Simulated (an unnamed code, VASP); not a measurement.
# Cross-check of Te2Pd between VASP and the unnamed code

One calculation is typed for both programs; each brings its own data sets. How far apart do they land? The cell is taken from a series of runs on this material, whose earlier steps may have relaxed, scaled, displaced or heated it; both programs get it as it stands.

Program: the unnamed code. Level of theory: plane waves, with VASP 6.6.1 beside it; PBEsol. Results are calculated unless marked as measured.

### Step 1. The structure

The cell holds 3 atoms: 1 Pd and 2 Te. Its edges and angles: a = 3.964 Å, b = 4.024 Å, c = 30.424 Å, α = 90.0°, β = 90.0°, γ = 119.5°. Vacuum lies along c.

Coordinates:

```cif
data_structure
_symmetry_space_group_name_H-M 'P 1'
_symmetry_Int_Tables_number 1
_cell_length_a 3.9644
_cell_length_b 4.0240
_cell_length_c 30.4240
_cell_angle_alpha 90.000
_cell_angle_beta 90.000
_cell_angle_gamma 119.511
_cell_volume 422.37
loop_
_atom_site_label
_atom_site_type_symbol
_atom_site_fract_x
_atom_site_fract_y
_atom_site_fract_z
_atom_site_occupancy
Pd1 Pd 0.00000 0.00000 0.32869 1
Te2 Te 0.33120 0.66240 0.37284 1
Te3 Te 0.66880 0.33760 0.28453 1
```

### Step 2. VASP: zone-centre phonons, PBEsol

Second derivatives magnify differences that forces hide, and they need a tight electronic threshold.

Lines of VASP's logs that name or quote its potential files are left out.

INCAR reads:

```
SYSTEM = Te2Pd
PREC = Accurate
ENCUT = 500
EDIFF = 1E-08
NELM = 120
ISMEAR = 0
SIGMA = 0.01
LREAL = .FALSE.
ALGO = Normal
GGA = PS
NBANDS = 17
LASPH = .TRUE.
LORBIT = 11
LWAVE = .FALSE.
LCHARG = .FALSE.
ISIF = 2
IBRION = 8
GGA_COMPAT = .FALSE.
EFERMI = MIDGAP
NELMDL = -8
KPAR = 2
```

POSCAR reads:

```
Te2Pd
1.0
    3.9643641270      0.0000000000      0.0000000000
   -1.9821820635      3.5019048447      0.0000000000
    0.0000000000      0.0000000000     30.4240000000
Pd Te
1 2
Direct
    0.0000000000      0.0000000000      0.3286878780
    0.3312021414      0.6624042828      0.3728412709
    0.6687978586      0.3375957172      0.2845344851
```

KPOINTS reads:

```
Automatic mesh
0
Gamma
12 12 1
0 0 0
```

PAW data sets: Pd and Te (PBE family, release 64).

Command:

```console
> mpirun -np 2 vasp_std
```

Numbers of over 12 decimals in the logs are rounded to 6 here.

Output:

```text
[banner, memory and clock lines left out]
running    2 mpi-ranks, on    1 nodes
 distrk:  each k-point on    1 cores,    2 groups
 distr:  one band on    1 cores,    1 groups

 POSCAR found type information on POSCAR PdTe
 POSCAR found :  2 types and       3 ions
|                                                                             |
|               ----> ADVICE to this user running VASP <----                  |
|                                                                             |
|     You enforced a specific xc type in the INCAR file but a different       |
|     [... a line on the potential file left out ...]
|     I HOPE YOU KNOW WHAT YOU ARE DOING!                                     |
|                                                                             |

 LDA part: xc-table for (Slater+PW92), standard interpolation
 POSCAR, INCAR and KPOINTS ok, starting setup
 FFT: planning ... GRIDC
 FFT: planning ... GRID_SOFT
 FFT: planning ... GRID
 WAVECAR not read
 entering main loop
       N       E                     dE             d eps       ncg     rms          rms(c)
DAV:   1     0.157795014557E+03    0.15780E+03   -0.63197E+03  1462   0.853E+02
DAV:   2     0.170716155752E+01   -0.15609E+03   -0.14783E+03  2230   0.152E+02
DAV:   3    -0.137746312665E+02   -0.15482E+02   -0.15307E+02  1749   0.592E+01
DAV:   4    -0.141228676071E+02   -0.34824E+00   -0.34784E+00  2310   0.101E+01
DAV:   5    -0.141268300732E+02   -0.39625E-02   -0.39624E-02  2311   0.106E+00
DAV:   6    -0.141269056415E+02   -0.75568E-04   -0.75568E-04  2307   0.983E-02
DAV:   7    -0.141269078551E+02   -0.22136E-05   -0.22136E-05  2364   0.160E-02
DAV:   8    -0.141269079294E+02   -0.74274E-07   -0.74256E-07  2308   0.210E-03    0.108E+01
DAV:   9    -0.138823605336E+02    0.24455E+00   -0.32468E+00  1479   0.180E+01    0.702E+00
DAV:  10    -0.137468539802E+02    0.13551E+00   -0.16409E+00  1754   0.142E+01    0.334E+00
DAV:  11    -0.136456193640E+02    0.10123E+00   -0.24666E-01  1935   0.536E+00    0.731E-01
DAV:  12    -0.136419114510E+02    0.37079E-02   -0.35404E-02  1961   0.148E+00    0.267E-01
DAV:  13    -0.136419299609E+02   -0.18510E-04   -0.19746E-03  1931   0.313E-01    0.178E-01
DAV:  14    -0.136419373763E+02   -0.74153E-05   -0.30591E-04  1920   0.129E-01    0.976E-02
[...]
DAV:  25    -0.136422078259E+02   -0.87210E-06   -0.59657E-09  1598   0.430E-04    0.833E-04
DAV:  26    -0.136422083060E+02   -0.48015E-06   -0.65446E-09  1576   0.641E-04    0.295E-04
DAV:  27    -0.136422088053E+02   -0.49929E-06   -0.48397E-09  1457   0.521E-04    0.509E-05
DAV:  28    -0.136422089423E+02   -0.13698E-06   -0.92433E-10  1559   0.135E-04    0.257E-04
DAV:  29    -0.136422090743E+02   -0.13203E-06   -0.48595E-10  1328   0.777E-05    0.117E-04
DAV:  30    -0.136422091006E+02   -0.26317E-07    0.52873E-10  1491   0.287E-05    0.370E-05
DAV:  31    -0.136422091152E+02   -0.14514E-07    0.53466E-10  1240   0.513E-05    0.156E-05
DAV:  32    -0.136422091189E+02   -0.37599E-08    0.58176E-10  1449   0.148E-05
   1 F= -.13642209E+02 E0= -.13642209E+02  d E =-.264639E-83
 Linear response reoptimize wavefunctions to high precision
DAV:   1    -0.136422091191E+02   -0.20509E-09    0.60202E-10  1493   0.438E-06
DAV:   2    -0.136422091192E+02   -0.34561E-10    0.59939E-10  1345   0.193E-06
 Linear response DOF=           6
 Linear response progress:
  Degree of freedom:   1/  6
       N       E                     dE             d eps       ncg     rms          rms(c)
RMM:   1    -0.256823953915E+00   -0.25682E+00   -0.25442E-01  2644   0.342E+00
RMM:   2    -0.253703681291E+00    0.31203E-02   -0.65748E-03  2258   0.511E-01    0.181E-01
RMM:   3    -0.253796478561E+00   -0.92797E-04   -0.26745E-04  2192   0.112E-01    0.109E-01
RMM:   4    -0.254374878395E+00   -0.57840E-03   -0.53982E-04  2279   0.132E-01    0.199E-02
RMM:   5    -0.254282500490E+00    0.92378E-04   -0.20547E-05  2309   0.304E-02    0.103E-02
RMM:   6    -0.254233569665E+00    0.48931E-04   -0.98602E-06  2367   0.173E-02    0.176E-03
RMM:   7    -0.254233745997E+00   -0.17633E-06   -0.86618E-07  2503   0.565E-03    0.145E-03
RMM:   8    -0.254227553730E+00    0.61923E-05   -0.50232E-08  2531   0.130E-03    0.974E-04
RMM:   9    -0.254216021017E+00    0.11533E-04   -0.74948E-08  2515   0.160E-03    0.212E-04
RMM:  10    -0.254216993783E+00   -0.97277E-06   -0.86791E-09  2554   0.404E-04    0.733E-05
RMM:  11    -0.254217704633E+00   -0.71085E-06   -0.41629E-09  2617   0.135E-04    0.104E-05
RMM:  12    -0.254217769164E+00   -0.64531E-07    0.80242E-09  2642   0.352E-05    0.418E-06
RMM:  13    -0.254217795861E+00   -0.26697E-07    0.69996E-09  2672   0.125E-05    0.464E-06
RMM:  14    -0.254217759150E+00    0.36711E-07   -0.27729E-09  2631   0.858E-06    0.842E-07
RMM:  15    -0.254217751554E+00    0.75952E-08   -0.18230E-09  2483   0.450E-06    0.337E-07
 first order change of Fermi-energy   0.12001E-02
 force on displaced ion       1 direction 1 : -10.641   0.000   0.000
 Linear response progress:
  Degree of freedom:   2/  6
       N       E                     dE             d eps       ncg     rms          rms(c)
RMM:   1    -0.256972711908E+00   -0.25697E+00   -0.25435E-01  2646   0.341E+00
RMM:   2    -0.253768083808E+00    0.32046E-02   -0.65911E-03  2241   0.511E-01    0.181E-01
[...]
Linear response progress:
  Degree of freedom:   3/  6
       N       E                     dE             d eps       ncg     rms          rms(c)
RMM:   1    -0.278378943026E+00   -0.27838E+00   -0.25616E-01  2742   0.342E+00
RMM:   2    -0.275086518963E+00    0.32924E-02   -0.68759E-03  2273   0.543E-01    0.185E-01
RMM:   3    -0.275098442138E+00   -0.11923E-04   -0.34436E-04  2312   0.135E-01    0.108E-01
RMM:   4    -0.275589110940E+00   -0.49067E-03   -0.70954E-04  2490   0.152E-01    0.271E-02
RMM:   5    -0.275552863228E+00    0.36248E-04   -0.34554E-05  2514   0.316E-02    0.156E-02
RMM:   6    -0.275496280000E+00    0.56583E-04   -0.14311E-05  2459   0.209E-02    0.532E-03
RMM:   7    -0.275479215089E+00    0.17065E-04   -0.10366E-06  2506   0.636E-03    0.155E-03
RMM:   8    -0.275460487112E+00    0.18728E-04   -0.19957E-07  2593   0.230E-03    0.439E-04
RMM:   9    -0.275461085132E+00   -0.59802E-06   -0.75696E-09  2646   0.516E-04    0.340E-04
RMM:  10    -0.275461551658E+00   -0.46653E-06   -0.20609E-09  2640   0.158E-04    0.226E-04
RMM:  11    -0.275462255775E+00   -0.70412E-06   -0.32534E-09  2637   0.227E-04    0.475E-05
RMM:  12    -0.275462306981E+00   -0.51205E-07    0.91764E-09  2692   0.876E-05    0.181E-05
RMM:  13    -0.275462372384E+00   -0.65404E-07    0.11153E-08  2676   0.744E-05    0.202E-05
RMM:  14    -0.275462340364E+00    0.32021E-07   -0.45669E-08  2616   0.632E-05    0.125E-05
RMM:  15    -0.275462274353E+00    0.66011E-07    0.96259E-09  2713   0.299E-05    0.567E-06
RMM:  16    -0.275462288119E+00   -0.13766E-07   -0.72184E-09  2697   0.137E-05    0.330E-06
RMM:  17    -0.275462313489E+00   -0.25370E-07   -0.22996E-09  2677   0.109E-05    0.140E-06
RMM:  18    -0.275462308649E+00    0.48400E-08   -0.19702E-09  2412   0.524E-06    0.152E-06
 first order change of Fermi-energy   0.18654E-03
 force on displaced ion       1 direction 3 :  -0.000   0.209 -11.188
 Linear response progress:
  Degree of freedom:   4/  6
       N       E                     dE             d eps       ncg     rms          rms(c)
RMM:   1    -0.423835029932E-01   -0.42384E-01    0.35251E-02  6086   0.105E+00
RMM:   2    -0.419309251308E-01    0.45258E-03   -0.20380E-03  4138   0.238E-01    0.721E-02
RMM:   3    -0.418954052890E-01    0.35520E-04   -0.99369E-05  4118   0.590E-02    0.469E-02
RMM:   4    -0.418532046862E-01    0.42201E-04   -0.16265E-05  4321   0.242E-02    0.131E-02
RMM:   5    -0.418445836694E-01    0.86210E-05   -0.12322E-06  4447   0.709E-03    0.362E-03
RMM:   6    -0.418404920815E-01    0.40916E-05   -0.21270E-07  4528   0.252E-03    0.955E-04
RMM:   7    -0.418401985706E-01    0.29351E-06    0.97138E-09  4552   0.881E-04    0.594E-04
RMM:   8    -0.418399922892E-01    0.20628E-06   -0.15253E-08  4508   0.373E-04    0.224E-04
RMM:   9    -0.418398974316E-01    0.94858E-07    0.37079E-09  4528   0.168E-04    0.272E-05
RMM:  10    -0.418398747728E-01    0.22659E-07   -0.96581E-09  4599   0.598E-05    0.115E-05
RMM:  11    -0.418398781633E-01   -0.33905E-08   -0.14610E-10  4565   0.239E-05    0.700E-06
 first order change of Fermi-energy  -0.77452E-03
 force on displaced ion       2 direction 1 :  -6.131  -0.000  -0.000
 Linear response progress:
  Degree of freedom:   5/  6
       N       E                     dE             d eps       ncg     rms          rms(c)
RMM:   1    -0.428416526866E-01   -0.42842E-01    0.35512E-02  3565   0.105E+00
RMM:   2    -0.422985365029E-01    0.54312E-03   -0.20508E-03  2419   0.242E-01    0.728E-02
RMM:   3    -0.422619000434E-01    0.36636E-04   -0.10371E-04  2393   0.604E-02    0.475E-02
RMM:   4    -0.422218921071E-01    0.40008E-04   -0.17273E-05  2518   0.248E-02    0.142E-02
RMM:   5    -0.422136073753E-01    0.82847E-05   -0.25397E-06  2579   0.108E-02    0.472E-03
RMM:   6    -0.422117016393E-01    0.19057E-05   -0.11074E-06  2624   0.578E-03    0.281E-03
RMM:   7    -0.422089935951E-01    0.27080E-05   -0.10941E-07  2619   0.176E-03    0.686E-04
RMM:   8    -0.422086802681E-01    0.31333E-06   -0.97196E-08  2666   0.466E-04    0.391E-04
RMM:   9    -0.422085262243E-01    0.15404E-06   -0.68807E-10  2641   0.223E-04    0.167E-04
RMM:  10    -0.422084146603E-01    0.11156E-06   -0.28218E-08  2639   0.123E-04    0.209E-05
RMM:  11    -0.422084096610E-01    0.49992E-08   -0.18670E-08  2681   0.430E-05    0.904E-06
 first order change of Fermi-energy  -0.33864E+00
 force on displaced ion       2 direction 2 :   0.000  -5.970   0.074
 Linear response progress:
  Degree of freedom:   6/  6
       N       E                     dE             d eps       ncg     rms          rms(c)
RMM:   1    -0.747134064887E-01   -0.74713E-01    0.34711E-02  3362   0.102E+00
RMM:   2    -0.740147691690E-01    0.69864E-03   -0.16582E-03  2424   0.226E-01    0.135E-01
RMM:   3    -0.739021375940E-01    0.11263E-03   -0.11420E-04  2532   0.606E-02    0.900E-02
RMM:   4    -0.738208168796E-01    0.81321E-04   -0.63189E-05  2630   0.403E-02    0.234E-02
RMM:   5    -0.738038704149E-01    0.16946E-04   -0.23819E-05  2607   0.290E-02    0.120E-02
RMM:   6    -0.738148421266E-01   -0.10972E-04   -0.56360E-06  2603   0.149E-02    0.743E-03
RMM:   7    -0.738195012513E-01   -0.46591E-05   -0.67711E-07  2632   0.443E-03    0.147E-03
RMM:   8    -0.738202453482E-01   -0.74410E-06   -0.11289E-07  2634   0.158E-03    0.983E-04
RMM:   9    -0.738204974646E-01   -0.25212E-06   -0.62373E-08  2636   0.127E-03    0.633E-04
RMM:  10    -0.738221133165E-01   -0.16159E-05   -0.36065E-08  2617   0.406E-04    0.338E-04
RMM:  11    -0.738243223082E-01   -0.22090E-05   -0.92644E-08  2581   0.342E-04    0.137E-04
RMM:  12    -0.738263899682E-01   -0.20677E-05   -0.12096E-07  2681   0.360E-04    0.176E-04
RMM:  13    -0.738268637192E-01   -0.47375E-06   -0.23809E-07  2737   0.224E-04    0.609E-05
RMM:  14    -0.738271766843E-01   -0.31297E-06   -0.27122E-07  2739   0.718E-05    0.315E-05
RMM:  15    -0.738272303575E-01   -0.53673E-07   -0.13065E-07  2791   0.939E-05    0.158E-05
RMM:  16    -0.738272247995E-01    0.55580E-08   -0.11343E-07  2778   0.375E-05    0.272E-05
RMM:  17    -0.738272510873E-01   -0.26288E-07   -0.38852E-08  2817   0.340E-05    0.476E-06
RMM:  18    -0.738272645365E-01   -0.13449E-07   -0.47289E-08  2632   0.130E-05    0.885E-06
RMM:  19    -0.738272686164E-01   -0.40798E-08   -0.12147E-08  2451   0.983E-06    0.245E-06
 first order change of Fermi-energy   0.95691E-01
 force on displaced ion       2 direction 3 :  -0.000   0.070  -7.446
 Linear response finished
```

OUTCAR, selected parts (step 2):

```text
ion  position               nearest neighbor table
   1  0.000  0.000  0.329-   3 2.67   2 2.67   3 2.67   2 2.67   3 2.68   2 2.68
   2  0.331  0.662  0.373-   1 2.67   1 2.67   1 2.68   3 3.53   3 3.53   3 3.58
   3  0.669  0.338  0.285-   1 2.67   1 2.67   1 2.68   2 3.53   2 3.53   2 3.58

  LATTYP: Found a base centered orthorhombic cell.
 ALAT       =     3.9643641270
 B/A-ratio  =     1.7666918237
 C/A-ratio  =     7.6743707251

 Subroutine GETGRP returns: Found  4 space group operations
 (whereof  2 operations were pure point group operations)

The static configuration has the point symmetry C_1h.
 The point group associated with its full space group is C_2h.

 Found     43 irreducible k-points:

   k-points           NKPTS =     43   k-points in BZ     NKDIM =     43   number of bands    NBANDS=     17

   dimension x,y,z NGX =    30 NGY =   30 NGZ =  224
   dimension x,y,z NGXF=    60 NGYF=   60 NGZF=  448

   ENCUT  =  500.0 eV  36.75 Ry    6.06 a.u.   7.23  7.34 55.47*2*pi/ulx,y,z

   NELECT =      22.0000    total number of electrons

 k-points in reciprocal lattice and weights: Automatic mesh
   0.00000000  0.00000000  0.00000000       0.007
   0.08333333 -0.00000000  0.00000000       0.028
   0.16666667 -0.00000000  0.00000000       0.028
   0.25000000 -0.00000000  0.00000000       0.028
   0.33333333 -0.00000000  0.00000000       0.028
   0.41666667  0.00000000  0.00000000       0.028
   0.50000000 -0.00000000  0.00000000       0.014
   0.00000000  0.08333333  0.00000000       0.014
   0.08333333  0.08333333  0.00000000       0.028
[...]
0.16666667  0.41666667  0.00000000       0.014
   0.00000000  0.50000000  0.00000000       0.007

 average (electrostatic) potential at core
       1 -83.8841       2 -96.9328       3 -96.9328

  Total       -0.2838626     -0.9041212     -0.0085270      0.0000000      0.0005364      0.0000000
  in kB       -1.0767740     -3.4295965     -0.0323455      0.0000000      0.0020347      0.0000000
  external PRESSURE =      -1.5129053 kB  Pullay stress =       0.0000000 kB

  energy-cutoff  :      500.00
  volume of cell :      422.37
      direct lattice vectors                 reciprocal lattice vectors
     3.964364127  0.000000000  0.000000000     0.252247263  0.142779436  0.000000000
    -1.982182064  3.501904845  0.000000000     0.000000000  0.285558873  0.000000000
     0.000000000  0.000000000 30.424000000     0.000000000  0.000000000  0.032868788

 POSITION                                       TOTAL-FORCE (eV/Angst)
 -----------------------------------------------------------------------------------
      0.00000      0.00000     10.00000         0.000000      0.000000      0.000000
      0.00000      2.31968     11.34332         0.000000      0.000100     -0.000385
      1.98218      1.18223      8.65668         0.000000     -0.000100      0.000385
 -----------------------------------------------------------------------------------
    total drift:                               -0.000000     -0.000002     -0.000081

 Eigenvectors and eigenvalues of the dynamical matrix
 ----------------------------------------------------

   1 f  =    6.048957 THz    38.006718 2PiTHz  201.771488 cm-1    25.016465 meV
             X         Y         Z           dx          dy          dz
      0.000000  0.000000 10.000000    -0.000000    0.205727   -0.814411
      0.000000  2.319677 11.343323     0.000000   -0.093923    0.372000
      1.982182  1.182228  8.656677     0.000000   -0.093923    0.372000

   2 f  =    5.884766 THz    36.975076 2PiTHz  196.294669 cm-1    24.337426 meV
             X         Y         Z           dx          dy          dz
      0.000000  0.000000 10.000000    -0.840052   -0.000000    0.000000
      0.000000  2.319677 11.343323     0.383609    0.000000    0.000000
      1.982182  1.182228  8.656677     0.383609    0.000000   -0.000000

   3 f  =    5.807452 THz    36.489298 2PiTHz  193.715753 cm-1    24.017681 meV
             X         Y         Z           dx          dy          dz
      0.000000  0.000000 10.000000     0.000000   -0.814648   -0.205621
      0.000000  2.319677 11.343323    -0.000000    0.371741    0.094038
      1.982182  1.182228  8.656677    -0.000000    0.371741    0.094038

   4 f  =    4.219360 THz    26.511020 2PiTHz  140.742694 cm-1    17.449862 meV
             X         Y         Z           dx          dy          dz
      0.000000  0.000000 10.000000     0.000000   -0.000000   -0.000000
      0.000000  2.319677 11.343323    -0.000000   -0.010967    0.707022
      1.982182  1.182228  8.656677     0.000000    0.010967   -0.707022

   5 f  =    3.646192 THz    22.909702 2PiTHz  121.623887 cm-1    15.079433 meV
             X         Y         Z           dx          dy          dz
      0.000000  0.000000 10.000000     0.000000    0.000000   -0.000000
      0.000000  2.319677 11.343323     0.707107    0.000000    0.000000
      1.982182  1.182228  8.656677    -0.707107   -0.000000   -0.000000

   6 f  =    3.591971 THz    22.569022 2PiTHz  119.815270 cm-1    14.855194 meV
             X         Y         Z           dx          dy          dz
      0.000000  0.000000 10.000000     0.000000    0.000000    0.000000
      0.000000  2.319677 11.343323     0.000000   -0.707022   -0.010967
      1.982182  1.182228  8.656677    -0.000000    0.707022    0.010967

   7 f/i=    0.000163 THz     0.001026 2PiTHz    0.005446 cm-1     0.000675 meV
             X         Y         Z           dx          dy          dz
      0.000000  0.000000 10.000000     0.542505    0.000000    0.000000
      0.000000  2.319677 11.343323     0.594007    0.000000    0.000000
      1.982182  1.182228  8.656677     0.594007    0.000000    0.000000

   8 f/i=    0.000798 THz     0.005014 2PiTHz    0.026619 cm-1     0.003300 meV
             X         Y         Z           dx          dy          dz
      0.000000  0.000000 10.000000     0.000000   -0.317542   -0.439897
      0.000000  2.319677 11.343323     0.000000   -0.347786   -0.481533
      1.982182  1.182228  8.656677     0.000000   -0.347786   -0.481533

   9 f/i=    0.002008 THz     0.012619 2PiTHz    0.066992 cm-1     0.008306 meV
             X         Y         Z           dx          dy          dz
      0.000000  0.000000 10.000000    -0.000000   -0.439536    0.317718
      0.000000  2.319677 11.343323    -0.000000   -0.481697    0.347706
      1.982182  1.182228  8.656677    -0.000000   -0.481697    0.347706

 ELASTIC MODULI CONTR FROM IONIC RELAXATION (kBar)
 Direction    XX          YY          ZZ          XY          YZ          ZX
 --------------------------------------------------------------------------------
 XX        -119.1312    -61.3353   -106.6009     -0.0000     54.3923      0.0000
 YY         -61.3353   -112.3945   -105.6344     -0.0000    -48.6356      0.0000
 ZZ        -106.6009   -105.6344   -127.2585     -0.0000      0.5433      0.0000
 XY          -0.0000     -0.0000     -0.0000    -37.2909      0.0000     56.7111
 YZ          54.3923    -48.6356      0.5433      0.0000    -97.5137     -0.0000
 ZX           0.0000      0.0000      0.0000     56.7111     -0.0000    -86.2448
 --------------------------------------------------------------------------------
```

(Continued in part 2 of 2.)

[Lines on the potential files, build, host, timing and source positions are cut from VASP's logs without a mark.]

[Logs are printed without paths, hosts, clocks, repeated set-up lines and the standing remarks that a program may print on its own settings, such as how far it seeks lower states.]

[Hosts, paths, dates, database ids (printed as entryN), source tags and the programs' standing remarks are cut or masked in the printed files.]

[VASP runs that did not converge can be left out without a line of their own.]
